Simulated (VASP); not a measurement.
All values below come from optB86b-vdW, VASP's PBE PAW potentials (set 64) (plane waves; VASP).

VASP ran on this input.

POSCAR:
```
W
1
   -1.6016269809     1.6016269809     1.6016269809
    1.6016269809    -1.6016269809     1.6016269809
    1.6016269809     1.6016269809    -1.6016269809
W
1
Direct
  0.0000000000   0.0000000000   0.0000000000
```

File KPOINTS:
```
Automatic mesh
0
Gamma
  16 16 16
```

### INCAR
```
# general
SYSTEM   = W
PREC     = Accurate
ENCUT    = 520
LREAL    = F
LASPH    = T

# electronic loop
EDIFF    = 1E-7
NELM     = 100
ALGO     = Normal
LMAXMIX  = 6

# smearing
ISMEAR   = 1
SIGMA    = 0.1

# functional
GGA      = MK
LUSE_VDW = T
AGGAC    = 0.0
PARAM1   = 0.1234
PARAM2   = 1.0

# ions
ISIF     = 2

# output
LWAVE    = F
LCHARG   = F
```

POTCAR, in this order: W_sv (PBE.64 set). Program: vasp_std.

Problem. What will the output report for the number of irreducible k-points (NKPTS), largest plane-wave count, number of space-group operations, FFT grid (NGX, NGY, NGZ)?

Solution. 
```
Item                                           Value
--------------------------------------  ------------
number of irreducible k-points (NKPTS)           145
largest plane-wave count                         466
number of space-group operations                  48
FFT grid (NGX, NGY, NGZ)                24 × 24 × 24
```

The compound is W in the bcc structure. This cell is one point of a volume scan, at 1.03 of the reference volume.
